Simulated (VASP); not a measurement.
Input for VASP

### KPOINTS
```
Automatic mesh
0
Monkhorst-Pack
6 5 3
0 0 0
```

POSCAR:
```
AsP
1
    0.0000000000     2.7771410000     2.7771410000
    2.7771410000     0.0000000000     2.7771410000
    2.7771410000     2.7771410000     0.0000000000
P As
1 1
Direct
  0.2500000000   0.2500000000   0.2500000000
  0.0000000000   0.0000000000   0.0000000000
```

INCAR:
```
SYSTEM = AsP
PREC = Accurate
ENCUT = 400
EDIFF = 1E-6
NELM = 100
ALGO = Normal
LREAL = .FALSE.
LASPH = .TRUE.
ISMEAR = 0
SIGMA = 0.05
GGA = PE
LMAXMIX = 4
LWAVE = .FALSE.
LCHARG = .FALSE.
ISIF = 2
```

POTCAR, in this order: P As (PBE.64 set). Program: vasp_std.

The resulting files:

standard output:
```
 POSCAR found type information on POSCAR P As
 POSCAR found :  2 types and       2 ions
 Reading from existing POTCAR
 Reading from existing POTCAR
 LDA part: xc-table for (Slater+PW92), standard interpolation

 -----------------------------------------------------------------------------
|                                                                             |
|           W    W    AA    RRRRR   N    N  II  N    N   GGGG   !!!           |
|           W    W   A  A   R    R  NN   N  II  NN   N  G    G  !!!           |
|           W    W  A    A  R    R  N N  N  II  N N  N  G       !!!           |
|           W WW W  AAAAAA  RRRRR   N  N N  II  N  N N  G  GGG   !            |
|           WW  WW  A    A  R   R   N   NN  II  N   NN  G    G                |
|           W    W  A    A  R    R  N    N  II  N    N   GGGG   !!!           |
|                                                                             |
|     Your reciprocal lattice and k-lattice belong to different lattice       |
|     classes:                                                                |
|                                                                             |
|        The reciprocal lattice is body-centered cubic,                       |
|        whereas your k-lattice is triclinic.                                 |
|                                                                             |
|     Results are often still useful ...                                      |
|                                                                             |
 -----------------------------------------------------------------------------

 POSCAR, INCAR and KPOINTS ok, starting setup
 WAVECAR not read
 entering main loop
       N       E                     dE             d eps       ncg     rms          rms(c)
DAV:   1     0.187833541277E+02    0.18783E+02   -0.37498E+03   810   0.760E+02
DAV:   2    -0.836690041666E+01   -0.27150E+02   -0.26461E+02  1265   0.112E+02
DAV:   3    -0.914665824649E+01   -0.77976E+00   -0.77386E+00  1063   0.201E+01
DAV:   4    -0.915120148556E+01   -0.45432E-02   -0.45423E-02  1095   0.162E+00
DAV:   5    -0.915122447315E+01   -0.22988E-04   -0.22986E-04   949   0.101E-01    0.625E+00
DAV:   6    -0.908737567814E+01    0.63849E-01   -0.14886E-01   859   0.183E+00    0.378E+00
DAV:   7    -0.907192592850E+01    0.15450E-01   -0.43470E-02   965   0.125E+00    0.802E-01
DAV:   8    -0.907097668089E+01    0.94925E-03   -0.47188E-03   980   0.381E-01    0.928E-02
DAV:   9    -0.907098908795E+01   -0.12407E-04   -0.29802E-04   872   0.144E-01    0.463E-02
DAV:  10    -0.907098581784E+01    0.32701E-05   -0.24636E-05   895   0.309E-02    0.101E-02
DAV:  11    -0.907098577303E+01    0.44808E-07   -0.39363E-06   807   0.119E-02
   1 F= -.90709858E+01 E0= -.90708826E+01  d E =-.206361E-03
```

### OUTCAR
```
------------------------ aborting loop because EDIFF is reached ----------------------------------------
  FORCE on cell =-STRESS in cart. coord.  units (eV):
  Direction    XX          YY          ZZ          XY          YZ          ZX
  --------------------------------------------------------------------------------------
  Total        2.2930679      2.2930679      2.2930679      0.0000000     -0.0000000      0.0000000
  in kB       85.7637399     85.7637399     85.7637399      0.0000000     -0.0000000      0.0000000
  external PRESSURE =      85.7637399 kB  Pullay stress =       0.0000000 kB
  volume of cell :       42.84
      direct lattice vectors                 reciprocal lattice vectors
     0.000000000  2.777141000  2.777141000    -0.180041273  0.180041273  0.180041273
     2.777141000  0.000000000  2.777141000     0.180041273 -0.180041273  0.180041273
     2.777141000  2.777141000  0.000000000     0.180041273  0.180041273 -0.180041273
 POSITION                                       TOTAL-FORCE (eV/Angst)
 -----------------------------------------------------------------------------------
      1.38857      1.38857      1.38857         0.000000      0.000000      0.000000
      0.00000      0.00000      0.00000        -0.000000     -0.000000     -0.000000
 -----------------------------------------------------------------------------------
    total drift:                               -0.000000     -0.000000     -0.000000
  FREE ENERGIE OF THE ION-ELECTRON SYSTEM (eV)
  ---------------------------------------------------
  free  energy   TOTEN  =        -9.0709857730 eV

  energy  without entropy=       -9.0707794118  energy(sigma->0) =       -9.07088259
```
(Selected blocks of OUTCAR.)

Problem. From input and log, find the fault in this run and mend it.

Solution. The cause: the mesh has unequal divisions along equivalent axes and breaks the lattice's symmetry. The run ends without an error. Against the run with the even 6×6×6 mesh below, the energy per atom (σ→0) is lower by 0.128 eV/atom and the pressure by 3.01 GPa. AsP is metallic in this structure, so both values depend strongly on the k-points. The even mesh restores the symmetry, but its convergence wasn't tested, and a denser one may shift them further. To mend it, correct KPOINTS.
**KPOINTS**
```
Automatic mesh
0
Gamma
6 6 6
0 0 0
```
The mended run (PBE GGA, plane waves, VASP's PBE PAW potentials (set 64)) converges, and its OSZICAR ends with
```
   1 F= -.88183831E+01 E0= -.88157469E+01  d E =-.527241E-02
```

The structure was generated: AsP was put into the zincblende type (F-43m), which need not be its known phase. The cell was not relaxed at this level.
